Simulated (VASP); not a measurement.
# SrPb (Cmcm) in VASP: single point with PBEsol

Aim: the single point of SrPb with PBEsol.

Program: VASP 6.6.1. These are calculated values, not measurements. Logs are shortened: lines on timing, memory, paths and dates and some standing lists are left out, and cuts for length are marked.

**1. The crystal as given**

It takes space group Cmcm (No. 63, orthorhombic). The conventional cell has a = 5.063 Å, b = 12.261 Å, c = 4.651 Å, α = 90.00°, β = 90.00°, γ = 90.00°. Sr (site symmetry m2m) has 7 Pb at 3.46 to 3.68 Å as nearest neighbours. Pb (site symmetry m2m) has 2 Pb at 3.11 Å and 5 Sr at 3.46 to 3.49 Å as nearest neighbours.

The cell comes from a database or a generator and needn't be the stable form of this composition.

**2. Single point, PBEsol**

File INCAR:

```
ALGO = Normal
EDIFF = 1E-6
ENCUT = 520
GGA = PS
ISIF = 2
ISMEAR = 0
LASPH = True
LCHARG = False
LREAL = False
LWAVE = False
NBANDS = 32
NELM = 100
PREC = Accurate
SIGMA = 0.05
```

File KPOINTS:

```
k-points
0
Gamma
  8 8 8
```

File POSCAR:

```
SrPb
1.0
    2.5317039730     -6.1305560447      0.0000000000
    2.5317039730      6.1305560447      0.0000000000
    0.0000000000      0.0000000000      4.6511339051
Sr Pb
2 2
Direct
    0.8662761615      0.1337238385      0.2500000000
    0.1337238385      0.8662761615      0.7500000000
    0.5839647418      0.4160352582      0.2500000000
    0.4160352582      0.5839647418      0.7500000000
```

Potentials or basis: VASP PAW PBE potentials, release 64 (Sr_sv, Pb_d).

On the command line:

```console
$ cat potpaw_PBE.64/Sr_sv/POTCAR potpaw_PBE.64/Pb_d/POTCAR > POTCAR
$ mpirun -np 1 vasp_std > vasp.out
```

OUTCAR:

```text
EDIFF = 1E-6
   ENCUT = 520
   GGA = PS
   ISIF = 2
   ISMEAR = 0
   LASPH = True
   LREAL = False
   NELM = 100
   PREC = Accurate

 ion  position               nearest neighbor table
   1  0.866  0.134  0.250-   3 3.46   4 3.49   4 3.49   4 3.49   4 3.49   3 3.68   3 3.68   2 4.02
                             2 4.02   2 4.47   2 4.47   2 4.47   2 4.47
   2  0.134  0.866  0.750-   4 3.46   3 3.49   3 3.49   3 3.49   3 3.49   4 3.68   4 3.68   1 4.02
                             1 4.02   1 4.47   1 4.47   1 4.47   1 4.47
   3  0.584  0.416  0.250-   4 3.11   4 3.11   1 3.46   2 3.49   2 3.49   2 3.49   2 3.49   1 3.68
                             1 3.68
   4  0.416  0.584  0.750-   3 3.11   3 3.11   2 3.46   1 3.49   1 3.49   1 3.49   1 3.49   2 3.68
                             2 3.68

  LATTYP: Found a base centered orthorhombic cell.
 ALAT       =     5.0634079460
 B/A-ratio  =     2.4215137749
 C/A-ratio  =     0.9185777553

  Lattice vectors:

 A1 = (   2.5317039730,  -6.1305560447,   0.0000000000)
 A2 = (   2.5317039730,   6.1305560447,   0.0000000000)
 A3 = (   0.0000000000,   0.0000000000,   4.6511339051)

Analysis of symmetry for initial positions (statically):
=====================================================================
 Subroutine PRICEL returns:
 Original cell was already a primitive cell.

 Routine SETGRP: Setting up the symmetry group for a
 base centered orthorhombic supercell.

 Subroutine GETGRP returns: Found  8 space group operations
 (whereof  4 operations were pure point group operations)
 out of a pool of  8 trial point group operations.

The static configuration has the point symmetry C_2h.
 The point group associated with its full space group is D_2h.

Analysis of symmetry for dynamics (positions and initial velocities):
=====================================================================
 Subroutine PRICEL returns:
 Original cell was already a primitive cell.

 Routine SETGRP: Setting up the symmetry group for a
 base centered orthorhombic supercell.

 Subroutine GETGRP returns: Found  8 space group operations
 (whereof  4 operations were pure point group operations)
 out of a pool of  8 trial point group operations.

The dynamic configuration has the point symmetry C_2h.
 The point group associated with its full space group is D_2h.

 Subroutine INISYM returns: Found  8 space group operations
 (whereof  4 operations are pure point group operations),
 and found     1 'primitive' translations

[... 92 lines left out ...]
   ISPIN  =      1    spin polarized calculation?
   LNONCOLLINEAR =      F non collinear calculations
   LSORBIT =      F    spin-orbit coupling
   LASPH  =      T    aspherical Exc in radial PAW
   ENCUT  =  520.0 eV  38.22 Ry    6.18 a.u.  12.33 12.33  8.65*2*pi/ulx,y,z
   NELM   =    100;   NELMIN=  2; NELMDL= -5     # of ELM steps
   EDIFF  = 0.1E-05   stopping-criterion for ELM
   LREAL  =      F    real-space projection
   EDIFFG = 0.1E-04   stopping-criterion for IOM
   NSW    =      0    number of steps for IOM
   IBRION =     -1    ionic relax: 0-MD 1-quasi-New 2-CG
   NFREE  =      0    steps in history (QN), initial steepest desc. (CG)
   ISIF   =      2    stress and relaxation
   ISYM   =      2    0-nonsym 1-usesym 2-fastsym
   POTIM  = 0.5000    time-step for ionic-motion
   TEBEG  =    0.0;   TEEND  =   0.0 temperature during run
   PSTRESS=    0.0 pullay stress
   NELECT =      48.0000    total number of electrons
   NUPDOWN=      -1.0000    fix difference up-down
   EMIN   =  10.00;   EMAX   =-10.00  energy-range for DOS
   EFERMI =   0.00;   METHOD = LEGACY
   ISMEAR =     0;   SIGMA  =   0.05  broadening in eV -4-tet -1-fermi 0-gaus
   EFERMI_NEDOS =   21; number of points for ismear=-14 and -15
   IALGO  =     38    algorithm
   IMIX   =      4    mixing-type and parameters
     AMIX     =   0.40;   BMIX     =  1.00
     AMIX_MAG =   1.60;   BMIX_MAG =  1.00
  volume/ion in A,a.u.               =      36.09       243.58
  Fermi-wavevector in a.u.,A,eV,Ry     =   1.134109  2.143155 17.499849  1.286203
  Thomas-Fermi vector in A             =   2.270812
   LORBIT       =      0    0 simple, 1 ext, 2 COOP (PROOUT), +10 PAW based schemes
   GGA     = PS    functional components
   LHFCALC =     F    Hartree Fock is set to
   AEXX    =    0.0000 exact exchange contribution
   IVDW    =     0    specifies the selected vdW correction
   LEPSILON=     F    determine dielectric tensor
   LRPA    =     F    only Hartree local field effects (RPA)
 non-spin polarized calculation
 Gauss-broadening in eV      SIGMA  =   0.05
  energy-cutoff  :      520.00
  volume of cell :      144.38
 maximum number of plane-waves:      3940
 NGX is ok and might be reduce to    50
   NGX = 25   NGY = 25   NGZ = 17

 number of electron      47.9999997 magnetization

 Free energy of the ion-electron system (eV)
  ---------------------------------------------------
  ext. energy  EPLUGINS =         0.00000000
  ---------------------------------------------------
  free energy    TOTEN  =       -13.99879802 eV

  energy without entropy =      -13.99667129  energy(sigma->0) =      -13.99773465

 E-fermi :   4.2433     XC(G=0):  -9.0643

 val. band max:        4.2427923898   @ k =  -0.1250   0.1250   0.2500
 cond. band min:       4.2443394020   @ k =  -0.2500   0.1250   0.1250
 fundamental gap:      0.0015470122
 Fermi energy:         4.2432630089

 k-point     1 :       0.0000    0.0000    0.0000
  band No.  band energies     occupation
      1     -31.7028      2.00000
      2     -31.6862      2.00000
      3     -13.8719      2.00000
      4     -13.7631      2.00000
      5     -13.7376      2.00000
      6     -13.7314      2.00000
[... 829 lines left out ...]
     31       7.8950      0.00000
     32       8.2240      0.00000

 [... further k-points ...]
[... 5 lines left out ...]
  --------------------------------------------------------------------------------------
  -------------------------------------------------------------------------------------
  Total       -0.5236124     -0.5076765     -0.5189775      0.0000000      0.0000000      0.0000000
  in kB       -5.8105714     -5.6337299     -5.7591383      0.0000000      0.0000000      0.0000000
  external PRESSURE =      -5.7344799 kB  Pullay stress =       0.0000000 kB

 VOLUME and BASIS-vectors are now :
 -----------------------------------------------------------------------------
  energy-cutoff  :      520.00
  volume of cell :      144.38
      direct lattice vectors                 reciprocal lattice vectors
     2.531703973 -6.130556045  0.000000000     0.197495444 -0.081558670  0.000000000
     2.531703973  6.130556045  0.000000000     0.197495444  0.081558670  0.000000000
     0.000000000  0.000000000  4.651133905     0.000000000  0.000000000  0.215001335

 POSITION                                       TOTAL-FORCE (eV/Angst)
 -----------------------------------------------------------------------------------
      2.53170     -4.49095      1.16278         0.000000      0.000721      0.000000
      2.53170      4.49095      3.48835         0.000000     -0.000721      0.000000
      2.53170     -1.02950      1.16278         0.000000      0.002808      0.000000
      2.53170      1.02950      3.48835         0.000000     -0.002808     -0.000000
 -----------------------------------------------------------------------------------
    total drift:                               -0.000000     -0.000000      0.000000

  FREE ENERGIE OF THE ION-ELECTRON SYSTEM (eV)
  ---------------------------------------------------
  free  energy   TOTEN  =       -13.9987980212 eV

  energy  without entropy=      -13.9966712882  energy(sigma->0) =      -13.99773465
```

OSZICAR:

```text
N       E                     dE             d eps       ncg     rms          rms(c)
DAV:   1     0.515752776317E+03    0.51575E+03   -0.22400E+04  6720   0.153E+03
DAV:   2     0.347214592225E+02   -0.48103E+03   -0.46279E+03  6928   0.425E+02
DAV:   3    -0.112845166806E+02   -0.46006E+02   -0.44809E+02 10024   0.144E+02
DAV:   4    -0.141025935201E+02   -0.28181E+01   -0.27976E+01  9880   0.344E+01
DAV:   5    -0.142514426064E+02   -0.14885E+00   -0.14881E+00 11616   0.610E+00    0.219E+01
DAV:   6    -0.140555910765E+02    0.19585E+00   -0.21049E-01  8464   0.386E+00    0.126E+01
DAV:   7    -0.139955157641E+02    0.60075E-01   -0.28194E-01  8384   0.412E+00    0.100E+00
DAV:   8    -0.139989189091E+02   -0.34031E-02   -0.67125E-02 11384   0.130E+00    0.398E-01
DAV:   9    -0.139988581478E+02    0.60761E-04   -0.47849E-03  9360   0.300E-01    0.273E-01
DAV:  10    -0.139988259082E+02    0.32240E-04   -0.14826E-03 10768   0.247E-01    0.133E-01
DAV:  11    -0.139987973990E+02    0.28509E-04   -0.20481E-04  9856   0.993E-02    0.473E-02
DAV:  12    -0.139987981960E+02   -0.79702E-06   -0.32819E-05  9776   0.267E-02    0.129E-02
DAV:  13    -0.139987980212E+02    0.17480E-06   -0.34272E-06  6704   0.138E-02
   1 F= -.13998798E+02 E0= -.13997735E+02  d E =-.212673E-02
```

stdout:

```text
POSCAR found type information on POSCAR SrPb
 POSCAR found :  2 types and       4 ions
 scaLAPACK will be used
 -----------------------------------------------------------------------------
|                                                                             |
|                                                                             |
|     You enforced a specific xc type in the INCAR file but a different       |
|     I HOPE YOU KNOW WHAT YOU ARE DOING!                                     |
|                                                                             |
 -----------------------------------------------------------------------------

 LDA part: xc-table for (Slater+PW92), standard interpolation
 POSCAR, INCAR and KPOINTS ok, starting setup
 FFT: planning ... GRIDC
 FFT: planning ... GRID_SOFT
 FFT: planning ... GRID
 WAVECAR not read
 entering main loop
```

Wall time 6.4 min (1 thread of Intel Xeon Platinum 8488C (Sapphire Rapids), shared host); peak memory 0.57 GiB.

What came out:

```
Free energy            : -13.9988 eV
Pressure               : -0.6 GPa
Band gap on the k mesh : none (metal or under the smearing width)
```

Forces on the atoms (eV/Å):
```
Sr   0.000  0.001  0.000
Sr   0.000 -0.001  0.000
Pb   0.000  0.003  0.000
Pb   0.000 -0.003  0.000
```

Caveat: the PAW data sets were made with another functional, which shifts forces and pressure a little. The run has no spin-orbit coupling, so splittings on Pb are missing.
